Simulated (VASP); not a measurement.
Calculation: PBE GGA with D3 dispersion (Becke-Johnson damping), VASP's PBE PAW potentials (set 64) (plane waves; VASP).

Input for VASP

### POSCAR
```
WSe2 slab of WSe2/Sb
1
    8.6780640000     0.0000000000     0.0000000000
   -4.3390320000     7.5154240000     0.0000000000
    0.0000000000     0.0000000000    18.3436800000
W Se
7 14
Direct
  0.2380950000   0.0476190000   0.5000000000
  0.3809520000   0.4761900000   0.5000000000
  0.5238100000   0.9047620000   0.5000000000
  0.6666670000   0.3333330000   0.5000000000
  0.8095240000   0.7619050000   0.5000000000
  0.9523810000   0.1904760000   0.5000000000
  0.0952380000   0.6190480000   0.5000000000
  0.1904760000   0.2380950000   0.5911400000
  0.1904760000   0.2380950000   0.4088600000
  0.3333330000   0.6666670000   0.5911400000
  0.3333330000   0.6666670000   0.4088600000
  0.4761900000   0.0952380000   0.5911400000
  0.4761900000   0.0952380000   0.4088600000
  0.6190480000   0.5238100000   0.5911400000
  0.6190480000   0.5238100000   0.4088600000
  0.7619050000   0.9523810000   0.5911400000
  0.7619050000   0.9523810000   0.4088600000
  0.9047620000   0.3809520000   0.5911400000
  0.9047620000   0.3809520000   0.4088600000
  0.0476190000   0.8095240000   0.5911400000
  0.0476190000   0.8095240000   0.4088600000
```

INCAR:
```
# general
SYSTEM   =  WSe2 slab of WSe2/Sb
PREC     =  Normal
ENCUT    =  350
LREAL    =  Auto
LASPH    =  .TRUE.
SYMPREC  =  1E-4

# electronic loop
EDIFF    =  1E-5
NELM     =  100
NELMIN   =  4
ALGO     =  Normal
LMAXMIX  =  6

# smearing
ISMEAR   =  0
SIGMA    =  0.05

# functional
GGA      =  PE
IVDW     =  12

# ions
IBRION   =  2
NSW      =  70
ISIF     =  2
EDIFFG   =  -0.03

# output
LWAVE    =  .TRUE.
LCHARG   =  .FALSE.

# other
LDIPOL   =  .TRUE.
IDIPOL   =  3
DIPOL    =  0.5 0.5 0.5
```

**KPOINTS**
```
Automatic
0
G
3 3 1
0 0 0
```

POTCAR, in this order: W Se (PBE.64 set). Program: vasp_std.

Output

File OUTCAR:
```
 ion  position               nearest neighbor table
   1  0.238  0.048  0.500-  12 2.53  13 2.53   8 2.53   9 2.53  20 2.53  21 2.53   6 3.28   5 3.28
                             7 3.28   2 3.28   4 3.28   3 3.28
   2  0.381  0.476  0.500-   8 2.53   9 2.53  14 2.53  15 2.53  10 2.53  11 2.53   6 3.28   1 3.28
                             7 3.28   3 3.28   4 3.28   5 3.28
   3  0.524  0.905  0.500-  16 2.53  17 2.53  10 2.53  11 2.53  12 2.53  13 2.53   5 3.28   6 3.28
                             4 3.28   7 3.28   2 3.28   1 3.28
   4  0.667  0.333  0.500-  18 2.53  19 2.53  12 2.53  13 2.53  14 2.53  15 2.53   6 3.28   3 3.28
                             7 3.28   1 3.28   2 3.28   5 3.28
   5  0.810  0.762  0.500-  20 2.53  21 2.53  16 2.53  17 2.53  14 2.53  15 2.53   7 3.28   3 3.28
                             1 3.28   6 3.28   2 3.28   4 3.28
   6  0.952  0.190  0.500-   8 2.53   9 2.53  18 2.53  19 2.53  16 2.53  17 2.53   1 3.28   4 3.28
                             2 3.28   3 3.28   5 3.28   7 3.28
   7  0.095  0.619  0.500-  10 2.53  11 2.53  20 2.53  21 2.53  18 2.53  19 2.53   5 3.28   1 3.28
                             4 3.28   2 3.28   3 3.28   6 3.28
   8  0.190  0.238  0.591-   6 2.53   1 2.53   2 2.53
   9  0.190  0.238  0.409-   6 2.53   1 2.53   2 2.53
  10  0.333  0.667  0.591-   7 2.53   3 2.53   2 2.53
  11  0.333  0.667  0.409-   7 2.53   3 2.53   2 2.53
  12  0.476  0.095  0.591-   1 2.53   4 2.53   3 2.53
  13  0.476  0.095  0.409-   1 2.53   4 2.53   3 2.53
  14  0.619  0.524  0.591-   5 2.53   2 2.53   4 2.53
  15  0.619  0.524  0.409-   5 2.53   2 2.53   4 2.53
  16  0.762  0.952  0.591-   3 2.53   5 2.53   6 2.53
  17  0.762  0.952  0.409-   3 2.53   5 2.53   6 2.53
  18  0.905  0.381  0.591-   4 2.53   6 2.53   7 2.53
  19  0.905  0.381  0.409-   4 2.53   6 2.53   7 2.53
  20  0.048  0.810  0.591-   5 2.53   7 2.53   1 2.53
  21  0.048  0.810  0.409-   5 2.53   7 2.53   1 2.53
  LATTYP: Found a hexagonal cell.
 ALAT       =     8.6780640000
 C/A-ratio  =     2.1137986537
 Subroutine PRICEL returns following result:
  LATTYP: Found a hexagonal cell.
 ALAT       =     3.2800048571
 C/A-ratio  =     5.5925770842
 Subroutine GETGRP returns: Found  6 space group operations
The static configuration has the point symmetry C_3h.
The dynamic configuration has the point symmetry C_3h.
 Subroutine INISYM returns: Found  6 space group operations
 Subroutine IBZKPT returns following result:
 Found      3 irreducible k-points:

 Following reciprocal coordinates:
            Coordinates               Weight
  0.000000  0.000000  0.000000      1.000000
  0.333333  0.000000  0.000000      6.000000
  0.333333  0.333333  0.000000      2.000000
   k-points           NKPTS =      3   k-points in BZ     NKDIM =      3   number of bands    NBANDS=     75
   number of dos      NEDOS =    301   number of ions     NIONS =     21
   total plane-waves  NPLWV = 134400
   dimension x,y,z NGX =    40 NGY =   40 NGZ =   84
   dimension x,y,z NGXF=    80 NGYF=   80 NGZF=  168
   ions per type =               7  14
   PREC   = normal    normal or accurate (medium, high low for compatibility)
   ISTART =      0    job   : 0-new  1-cont  2-samecut
   ICHARG =      2    charge: 1-file 2-atom 10-const
   ISPIN  =      1    spin polarized calculation?
   LNONCOLLINEAR =      F non collinear calculations
   LSORBIT =      F    spin-orbit coupling
   INIWAV =      1    electr: 0-lowe 1-rand  2-diag
   ENCUT  =  350.0 eV  25.72 Ry    5.07 a.u.  13.24 13.24 27.98*2*pi/ulx,y,z
   NELM   =    100;   NELMIN=  4; NELMDL= -5     # of ELM steps
   EDIFF  = 0.1E-04   stopping-criterion for ELM
   LREAL  =      T    real-space projection
   NLSPLINE    = F    spline interpolate recip. space projectors
   LMAXMIX     =    6 max onsite mixed and CHGCAR
   VOSKOWN=      0    Vosko Wilk Nusair interpolation
   EDIFFG = -.3E-01   stopping-criterion for IOM
   NSW    =     70    number of steps for IOM
   NBLOCK =      1;   KBLOCK =     70    inner block; outer block
   IBRION =      2    ionic relax: 0-MD 1-quasi-New 2-CG
   NFREE  =      1    steps in history (QN), initial steepest desc. (CG)
   ISIF   =      2    stress and relaxation
   ISYM   =      2    0-nonsym 1-usesym 2-fastsym
...
```

OSZICAR:
```
       N       E                     dE             d eps       ncg     rms          rms(c)
DAV:   1     0.865017097820E+03    0.86502E+03   -0.36130E+04   450   0.942E+02
DAV:   2    -0.275409615164E+02   -0.89256E+03   -0.87127E+03   676   0.220E+02
DAV:   3    -0.154158203802E+03   -0.12662E+03   -0.12591E+03   524   0.925E+01
DAV:   4    -0.158585937830E+03   -0.44277E+01   -0.44101E+01   612   0.193E+01
DAV:   5    -0.158728291389E+03   -0.14235E+00   -0.14218E+00   684   0.291E+00    0.606E+01
DAV:   6    -0.153167654280E+03    0.55606E+01   -0.35176E+01   660   0.149E+01    0.246E+01
DAV:   7    -0.152185530615E+03    0.98212E+00   -0.16157E+01   598   0.114E+01    0.141E+01
DAV:   8    -0.151601584536E+03    0.58395E+00   -0.21663E+00   620   0.473E+00    0.187E+00
DAV:   9    -0.151585168638E+03    0.16416E-01   -0.41931E-01   668   0.170E+00    0.627E-01
DAV:  10    -0.151574638524E+03    0.10530E-01   -0.65508E-02   620   0.730E-01    0.531E-01
DAV:  11    -0.151573826574E+03    0.81195E-03   -0.12212E-02   628   0.342E-01    0.185E-01
DAV:  12    -0.151571424676E+03    0.24019E-02   -0.97961E-03   596   0.267E-01    0.675E-02
DAV:  13    -0.151571942664E+03   -0.51799E-03   -0.21812E-03   628   0.112E-01    0.690E-02
DAV:  14    -0.151572459891E+03   -0.51723E-03   -0.46658E-04   652   0.675E-02    0.248E-02
DAV:  15    -0.151572639989E+03   -0.18010E-03   -0.14973E-04   508   0.285E-02    0.162E-02
DAV:  16    -0.151572944931E+03   -0.30494E-03   -0.11466E-04   540   0.265E-02    0.109E-02
DAV:  17    -0.151573023113E+03   -0.78183E-04   -0.27740E-05   396   0.134E-02    0.141E-02
DAV:  18    -0.151573254549E+03   -0.23144E-03   -0.10710E-05   372   0.670E-03    0.609E-03
DAV:  19    -0.151573385228E+03   -0.13068E-03   -0.92683E-06   388   0.484E-03    0.343E-03
DAV:  20    -0.151573458603E+03   -0.73376E-04   -0.61423E-06   364   0.430E-03    0.131E-03
DAV:  21    -0.151573471245E+03   -0.12641E-04   -0.15255E-06   324   0.271E-03    0.245E-03
DAV:  22    -0.151573472334E+03   -0.10892E-05   -0.53659E-07   324   0.136E-03
   1 F= -.15871634E+03 E0= -.15871634E+03  d E =-.158716E+03
       N       E                     dE             d eps       ncg     rms          rms(c)
DAV:   1    -0.151603227301E+03   -0.29756E-01   -0.15660E+00   467   0.349E+00    0.632E-01
DAV:   2    -0.151611060462E+03   -0.78332E-02   -0.10100E-01   540   0.965E-01    0.755E-01
DAV:   3    -0.151611008887E+03    0.51575E-04   -0.18571E-03   673   0.133E-01    0.644E-01
DAV:   4    -0.151610805829E+03    0.20306E-03   -0.17874E-03   620   0.123E-01    0.228E-01
DAV:   5    -0.151610759368E+03    0.46461E-04   -0.40006E-04   601   0.608E-02    0.735E-02
DAV:   6    -0.151610762493E+03   -0.31253E-05   -0.36696E-05   500   0.205E-02
   2 F= -.15873599E+03 E0= -.15873599E+03  d E =-.196549E-01
```

File OUTCAR:
```
------------------------ aborting loop because EDIFF is reached ----------------------------------------
 Edisp (eV)   -7.12523
  FORCE on cell =-STRESS in cart. coord.  units (eV):
  Direction    XX          YY          ZZ          XY          YZ          ZX
  --------------------------------------------------------------------------------------
  Total       0.13440     0.13440     0.28064     0.00000    -0.00000     0.00000
  in kB       0.17998     0.17998     0.37583     0.00000    -0.00000     0.00000
  external pressure =        0.25 kB  Pullay stress =        0.00 kB
  volume of cell :     1196.36
      direct lattice vectors                 reciprocal lattice vectors
     8.678064000  0.000000000  0.000000000     0.115233075  0.066529846  0.000000000
    -4.339032000  7.515424000  0.000000000     0.000000000  0.133059692  0.000000000
     0.000000000  0.000000000 18.343680000     0.000000000  0.000000000  0.054514688
 POSITION                                       TOTAL-FORCE (eV/Angst)
 -----------------------------------------------------------------------------------
      1.85958      0.35788      9.17184        -0.000000      0.000000     -0.000000
      1.23972      3.57877      9.17184         0.000000     -0.000000     -0.000000
      0.61987      6.79967      9.17184        -0.000000      0.000000     -0.000000
      4.33904      2.50514      9.17184        -0.000000     -0.000000     -0.000000
      3.71917      5.72604      9.17184        -0.000000     -0.000000     -0.000000
      7.43834      1.43151      9.17184        -0.000000      0.000000     -0.000000
     -1.85959      4.65241      9.17184        -0.000000      0.000000     -0.000000
      0.61986      1.78938     10.85487        -0.000000     -0.000000      0.021395
      0.61986      1.78938      7.48881         0.000000      0.000000     -0.021395
     -0.00000      5.01029     10.85487         0.000000      0.000000      0.021395
     -0.00000      5.01029      7.48881         0.000000     -0.000000     -0.021395
      3.71917      0.71575     10.85487        -0.000000      0.000000      0.021395
      3.71917      0.71575      7.48881        -0.000000      0.000000     -0.021395
      3.09931      3.93665     10.85487         0.000000     -0.000000      0.021395
      3.09931      3.93665      7.48881         0.000000     -0.000000     -0.021395
      2.47945      7.15755     10.85487         0.000000      0.000000      0.021395
      2.47945      7.15755      7.48881         0.000000      0.000000     -0.021395
      6.19862      2.86302     10.85487        -0.000000     -0.000000      0.021395
      6.19862      2.86302      7.48881         0.000000     -0.000000     -0.021395
     -3.09931      6.08392     10.85487        -0.000000     -0.000000      0.021395
     -3.09931      6.08392      7.48881        -0.000000     -0.000000     -0.021395
 -----------------------------------------------------------------------------------
    total drift:                                0.003118     -0.001662     -0.000003
  FREE ENERGIE OF THE ION-ELECTRON SYSTEM (eV)
  ---------------------------------------------------
  free  energy   TOTEN  =      -158.7359899175 eV

  energy  without entropy=     -158.7359899175  energy(sigma->0) =     -158.73598992

 reached required accuracy - stopping structural energy minimisation
```
(Selected blocks of OUTCAR.)

**CONTCAR**
```
WSe2 slab of WSe2/Sb
   1.00000000000000
     8.6780639999999991    0.0000000000000000    0.0000000000000000
    -4.3390319999999996    7.5154240000000003    0.0000000000000000
     0.0000000000000000    0.0000000000000000   18.3436799999999991
  W               Se
     7    14
Direct
     0.2380950000000013    0.0476189999999974    0.5000000000000000
     0.3809520000000006    0.4761900000000026    0.5000000000000000
     0.5238099999999974    0.9047619999999981    0.5000000000000000
     0.6666669999999968    0.3333330000000032    0.5000000000000000
     0.8095240000000032    0.7619049999999987    0.5000000000000000
     0.9523810000000026    0.1904759999999968    0.5000000000000000
     0.0952380000000019    0.6190479999999994    0.5000000000000000
     0.1904759999999968    0.2380950000000013    0.5917497089555610
     0.1904759999999968    0.2380950000000013    0.4082502910444390
     0.3333330000000032    0.6666669999999968    0.5917497089555610
     0.3333330000000032    0.6666669999999968    0.4082502910444390
     0.4761900000000026    0.0952380000000019    0.5917497089555610
     0.4761900000000026    0.0952380000000019    0.4082502910444390
     0.6190479999999994    0.5238099999999974    0.5917497089555610
     0.6190479999999994    0.5238099999999974    0.4082502910444390
     0.7619049999999987    0.9523810000000026    0.5917497089555610
     0.7619049999999987    0.9523810000000026    0.4082502910444390
     0.9047619999999981    0.3809520000000006    0.5917497089555610
     0.9047619999999981    0.3809520000000006    0.4082502910444390
     0.0476189999999974    0.8095240000000032    0.5917497089555610
     0.0476189999999974    0.8095240000000032    0.4082502910444390
```

### OUTCAR
```
 val. band max:       -1.4855871826   @ k =   0.3333   0.3333   0.0000

 cond. band min:       0.1866878066   @ k =   0.3333   0.3333   0.0000


 Fermi energy:        -1.2141365963

 k-point     1 :       0.0000    0.0000    0.0000
  band No.  band energies     occupation
      1     -16.3075      2.00000
      2     -15.1061      2.00000
      3     -14.6515      2.00000
      4     -14.6514      2.00000
      5     -14.6514      2.00000
      6     -14.6513      2.00000
      7     -14.6512      2.00000
      8     -14.6512      2.00000
      9     -14.2220      2.00000
     10     -14.2220      2.00000
     11     -14.2219      2.00000
     12     -14.2219      2.00000
     13     -14.2218      2.00000
     14     -14.2218      2.00000
     15      -7.7300      2.00000
     16      -7.0033      2.00000
     17      -7.0033      2.00000
     18      -7.0033      2.00000
     19      -7.0032      2.00000
     20      -7.0032      2.00000
     21      -7.0032      2.00000
     22      -6.0938      2.00000
     23      -6.0938      2.00000
     24      -6.0938      2.00000
     25      -6.0938      2.00000
     26      -6.0937      2.00000
     27      -6.0937      2.00000
     28      -5.7509      2.00000
     29      -5.7509      2.00000
     30      -5.7509      2.00000
     31      -5.7508      2.00000
     32      -5.7507      2.00000
     33      -5.7507      2.00000
     34      -4.7749      2.00000
     35      -4.7749      2.00000
     36      -4.7748      2.00000
     37      -4.7748      2.00000
     38      -4.7748      2.00000
     39      -4.7748      2.00000
     40      -3.8173      2.00000
     41      -3.8173      2.00000
     42      -3.8173      2.00000
     43      -3.8173      2.00000
     44      -3.8173      2.00000
     45      -3.8172      2.00000
     46      -3.7873      2.00000
     47      -3.7873      2.00000
     48      -3.7415      2.00000
     49      -3.2613      2.00000
     50      -3.2613      2.00000
     51      -3.2613      2.00000
...
```

Unless said otherwise, spin-orbit coupling is left out, though it shifts the bands of the heavy elements here.

The cell is a thin slab with vacuum, built from WSe2 (2H layered).
